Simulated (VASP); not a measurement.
Calculation: PW91 GGA, VASP's PBE PAW potentials (set 64) (plane waves; VASP).

A VASP calculation is set up with these files.

KPOINTS:
```
k-points along high-symmetry lines
15
Line-mode
Reciprocal
  0.000000   0.000000   0.000000 ! GAMMA
  0.500000   0.000000   0.500000 ! X

  0.500000   0.000000   0.500000 ! X
  0.625000   0.250000   0.625000 ! U

  0.375000   0.375000   0.750000 ! K
  0.000000   0.000000   0.000000 ! GAMMA

  0.000000   0.000000   0.000000 ! GAMMA
  0.500000   0.500000   0.500000 ! L

  0.500000   0.500000   0.500000 ! L
  0.500000   0.250000   0.750000 ! W

  0.500000   0.250000   0.750000 ! W
  0.500000   0.000000   0.500000 ! X
```

INCAR:
```
ENCUT  =  520   ! plane-wave cut-off (eV)
EDIFF  =  1E-7   ! SCF stop (eV)
PREC  =  Accurate
LORBIT  =  11   ! lm-projected
LCHARG  =  .FALSE.
NELM  =  100   ! most electronic steps
SIGMA  =  0.05   ! width (eV)
ALGO  =  Normal   ! blocked Davidson
ICHARG  =  11
SYSTEM  =  PtAl2
LASPH  =  .TRUE.   ! aspherical one-centre terms
LREAL  =  .FALSE.   ! projection in real space or not
LWAVE  =  .FALSE.
GGA  =  91   ! PW91
LMAXMIX  =  6   ! l cut-off of mixed one-centre charges
ISMEAR  =  0   ! Gaussian
```

### POSCAR
```
PtAl2
4.2072820
  0.0000000000   0.7071068260   0.7071068260
  0.7071068260   0.0000000000   0.7071068260
  0.7071068260   0.7071068260   0.0000000000
Al Pt
2 1
Cart
  0.3535534130   0.3535534130   0.3535534130
  1.0606602390   1.0606602390   1.0606602390
  0.0000000000   0.0000000000   0.0000000000
```

POTCAR, in this order: Al Pt (PBE.64 set). Program: vasp_std. Read from the step before: CHGCAR.

What VASP printed:

File OSZICAR:
```
       N       E                     dE             d eps       ncg     rms          rms(c)
DAV:   1     0.543628301952E+02    0.54363E+02   -0.67949E+03  2192   0.113E+03
DAV:   2    -0.147864895699E+02   -0.69149E+02   -0.61643E+02  2580   0.188E+02
DAV:   3    -0.166487371505E+02   -0.18622E+01   -0.18398E+01  2784   0.310E+01
DAV:   4    -0.166654740827E+02   -0.16737E-01   -0.16723E-01  2620   0.337E+00
DAV:   5    -0.166657745257E+02   -0.30044E-03   -0.30043E-03  2732   0.471E-01
DAV:   6    -0.166657825251E+02   -0.79994E-05   -0.79990E-05  2656   0.748E-02
DAV:   7    -0.166657827753E+02   -0.25022E-06   -0.25028E-06  2720   0.135E-02
DAV:   8    -0.166657827824E+02   -0.71263E-08   -0.73193E-08  2128   0.237E-03
   1 F= -.16665783E+02 E0= -.16665105E+02  d E =-.135581E-02
```

**OUTCAR**
```
 val. band max:        8.1319618034   @ k =   0.5000   0.4464   0.5536

 cond. band min:       8.1794971105   @ k =   0.2500   0.0000   0.2500



 k-point     1 :       0.0000    0.0000    0.0000
  band No.  band energies     occupation
      1      -2.4177      2.00000
      2       2.6911      2.00000
      3       2.6911      2.00000
      4       2.6911      2.00000
      5       4.0304      2.00000
      6       4.0304      2.00000
      7      10.4375      0.00000
      8      11.4745      0.00000
      9      11.4745      0.00000
     10      11.4745      0.00000
     11      12.9704      0.00000
     12      12.9704      0.00000

 k-point     2 :       0.0357    0.0000    0.0357
  band No.  band energies     occupation
      1      -2.3946      2.00000
      2       2.6755      2.00000
      3       2.6997      2.00000
      4       2.6997      2.00000
      5       4.0187      2.00000
      6       4.0359      2.00000
      7      10.4419      0.00000
      8      11.2454      0.00000
      9      11.2454      0.00000
     10      11.3525      0.00000
     11      13.0163      0.00000
     12      13.2129      0.00000

 k-point     3 :       0.0714    0.0000    0.0714
  band No.  band energies     occupation
      1      -2.3252      2.00000
      2       2.6300      2.00000
      3       2.7255      2.00000
      4       2.7255      2.00000
      5       3.9839      2.00000
      6       4.0524      2.00000
      7      10.4545      0.00000
      8      10.7720      0.00000
      9      10.7720      0.00000
     10      11.0119      0.00000
     11      13.1512      0.00000
     12      13.2908      0.00000

 k-point     4 :       0.1071    0.0000    0.1071
  band No.  band energies     occupation
      1      -2.2098      2.00000
      2       2.5583      2.00000
      3       2.7685      2.00000
      4       2.7685      2.00000
      5       3.9272      2.00000
      6       4.0790      2.00000
      7      10.2389      0.00000
...
```

The density is held fixed in this step, so its total energy and stress have no physical meaning. Unless said otherwise, spin-orbit coupling is left out, though it shifts the bands of the heavy elements here.

The compound is PtAl2 in the fluorite structure. It was relaxed first. It is a metal: bands cross the Fermi level, so the "val. band max" and "cond. band min" that VASP prints are only the sampled levels next to the Fermi level, not the edges of a gap.
